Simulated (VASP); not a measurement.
All values below come from PBEsol GGA with spin-orbit coupling, VASP's PBE PAW potentials (set 64) (plane waves; VASP).

VASP input:

### INCAR
```
SYSTEM = YbSi2
PREC = Accurate
ENCUT = 400
EDIFF = 1E-6
NELM = 100
ALGO = Normal
LREAL = .FALSE.
LASPH = .TRUE.
ISMEAR = 0
SIGMA = 0.05
GGA = PS
LMAXMIX = 6
LWAVE = .FALSE.
LCHARG = .FALSE.
LSORBIT = .TRUE.
MAGMOM = 0 0 0 0 0 0 0 0 0
GGA_COMPAT = .FALSE.
```

KPOINTS:
```
Automatic mesh
0
Gamma
8 8 7
0 0 0
```

### KPOINTS_OPT
```
k-points along high-symmetry lines
5
Line-mode
Reciprocal
  0.000000   0.000000   0.000000 ! GAMMA
  0.500000   0.000000   0.000000 ! M

  0.500000   0.000000   0.000000 ! M
  0.333333   0.333333   0.000000 ! K

  0.333333   0.333333   0.000000 ! K
  0.000000   0.000000   0.000000 ! GAMMA

  0.000000   0.000000   0.000000 ! GAMMA
  0.000000   0.000000   0.500000 ! A

  0.000000   0.000000   0.500000 ! A
  0.500000   0.000000   0.500000 ! L

  0.500000   0.000000   0.500000 ! L
  0.333333   0.333333   0.500000 ! H

  0.333333   0.333333   0.500000 ! H
  0.000000   0.000000   0.500000 ! A

  0.500000   0.000000   0.500000 ! L
  0.500000   0.000000   0.000000 ! M

  0.333333   0.333333   0.500000 ! H
  0.333333   0.333333   0.000000 ! K
```

POSCAR:
```
YbSi2
1
    4.0332953117     0.0000000000     0.0000000000
   -2.0166476559     3.4929364462     0.0000000000
   -0.0000000000     0.0000000000     4.0194051383
Yb Si
1 2
Direct
  0.0000000000   0.0000000000   0.0000000000
  0.3333330000   0.6666670000   0.5000000000
  0.6666670000   0.3333330000   0.5000000000
```

POTCAR, in this order: Yb_2 Si (PBE.64 set). Program: vasp_ncl.

The run wrote:

**OSZICAR**
```
       N       E                     dE             d eps       ncg     rms          rms(c)
DAV:   1     0.471742986619E+02    0.47174E+02   -0.57878E+03  2048   0.989E+02
DAV:   2    -0.125367784726E+02   -0.59711E+02   -0.56802E+02  2232   0.236E+02
DAV:   3    -0.149296963508E+02   -0.23929E+01   -0.23295E+01  2544   0.358E+01
DAV:   4    -0.149618491521E+02   -0.32153E-01   -0.32094E-01  2304   0.461E+00
DAV:   5    -0.149624350629E+02   -0.58591E-03   -0.58585E-03  2504   0.632E-01    0.165E+01
DAV:   6    -0.149167220711E+02    0.45713E-01   -0.67465E-02  2280   0.160E+00    0.100E+01
DAV:   7    -0.149132139829E+02    0.35081E-02   -0.52117E-02  2392   0.152E+00    0.384E+00
DAV:   8    -0.149136096768E+02   -0.39569E-03   -0.31599E-03  2336   0.419E-01    0.340E-01
DAV:   9    -0.149125161798E+02    0.10935E-02   -0.41821E-03  2192   0.387E-01    0.131E-01
DAV:  10    -0.149125249913E+02   -0.88115E-05   -0.21837E-04  2288   0.107E-01    0.548E-02
DAV:  11    -0.149125233642E+02    0.16271E-05   -0.58125E-06  2400   0.201E-02    0.993E-03
DAV:  12    -0.149125231479E+02    0.21633E-06   -0.38474E-07  1584   0.496E-03
   1 F= -.14912523E+02 E0= -.14911514E+02  d E =-.201875E-02  mag=     0.0000     0.0000     0.0000
       N       E                     dE             ncg
       N       E                     dE             ncg
```

### OUTCAR
```
------------------------ aborting loop because EDIFF is reached ----------------------------------------
  FORCE on cell =-STRESS in cart. coord.  units (eV):
  Direction    XX          YY          ZZ          XY          YZ          ZX
  --------------------------------------------------------------------------------------
  Total       -0.0610395     -0.0610395     -0.0645086      0.0000000     -0.0000000      0.0000000
  in kB       -1.7270659     -1.7270661     -1.8252213      0.0000000     -0.0000000      0.0000000
  external PRESSURE =      -1.7597844 kB  Pullay stress =       0.0000000 kB
  volume of cell :       56.63
      direct lattice vectors                 reciprocal lattice vectors
     4.033295312  0.000000000  0.000000000     0.247936222  0.143146034  0.000000000
    -2.016647656  3.492936446  0.000000000     0.000000000  0.286292068  0.000000000
     0.000000000  0.000000000  4.019405138     0.000000000  0.000000000  0.248793034
 POSITION                                       TOTAL-FORCE (eV/Angst)
 -----------------------------------------------------------------------------------
      0.00000      0.00000      0.00000         0.000000      0.000000      0.000000
     -0.00000      2.32863      2.00970         0.000000      0.000000      0.000000
      2.01665      1.16431      2.00970        -0.000000      0.000000     -0.000000
 -----------------------------------------------------------------------------------
    total drift:                               -0.000000      0.000000     -0.000000
  FREE ENERGIE OF THE ION-ELECTRON SYSTEM (eV)
  ---------------------------------------------------
  free  energy   TOTEN  =       -14.9125231479 eV

  energy  without entropy=      -14.9105043987  energy(sigma->0) =      -14.91151377

 Ion:    1  E_soc:     -0.6110078

 Ion:    2  E_soc:     -0.0006061

 Ion:    3  E_soc:     -0.0006061
```
(Selected blocks of OUTCAR.)

### OUTCAR
```
 val. band max:        5.7906994701   @ k =   0.0000   0.0000   0.4286

 cond. band min:       5.9078655179   @ k =   0.5000   0.0000   0.1429


 Fermi energy:         5.8015046527

 k-point     1 :       0.0000    0.0000    0.0000
  band No.  band energies     occupation
      1     -19.5420      1.00000
      2     -19.5420      1.00000
      3     -14.2227      1.00000
      4     -14.2227      1.00000
      5     -14.1266      1.00000
      6     -14.1266      1.00000
      7      -6.2194      1.00000
      8      -6.2194      1.00000
      9       2.8858      1.00000
     10       2.8858      1.00000
     11       2.8999      1.00000
     12       2.8999      1.00000
     13       3.8787      1.00000
     14       3.8787      1.00000
     15       5.1844      1.00000
     16       5.1844      1.00000
     17       5.4465      1.00000
     18       5.4465      1.00000
     19       7.2238      0.00000
     20       7.2238      0.00000
     21       7.3805      0.00000
     22       7.3805      0.00000
     23      10.3673      0.00000
     24      10.3673      0.00000

 k-point     2 :       0.1250    0.0000    0.0000
  band No.  band energies     occupation
      1     -19.5472      1.00000
      2     -19.5472      1.00000
      3     -14.2278      1.00000
      4     -14.2278      1.00000
      5     -14.1492      1.00000
      6     -14.1492      1.00000
      7      -6.0132      1.00000
      8      -6.0132      1.00000
      9       1.7124      1.00000
     10       1.7124      1.00000
     11       2.7560      1.00000
     12       2.7560      1.00000
     13       3.8829      1.00000
     14       3.8829      1.00000
     15       5.4592      1.00000
     16       5.4592      1.00000
     17       6.1330      0.00000
     18       6.1330      0.00000
     19       7.2446      0.00000
     20       7.2446      0.00000
     21       7.6975      0.00000
     22       7.6975      0.00000
     23      10.0548      0.00000
     24      10.0548      0.00000
...
```

The band edges printed above are those of the k-mesh alone and don't show a real gap: with the high-symmetry lines included, the run gives a metal.

The 4f electrons are frozen in the core of the lanthanide potential, which holds Yb divalent with a full 4f shell. So 4f levels are missing, as are any trivalent or mixed-valent state of Yb and its magnetism.

The structure comes from a measured YbSi2 entry (P6/mmm) of the Crystallography Open Database, whose conditions weren't checked. It was relaxed first, which changed the volume by +12 %.
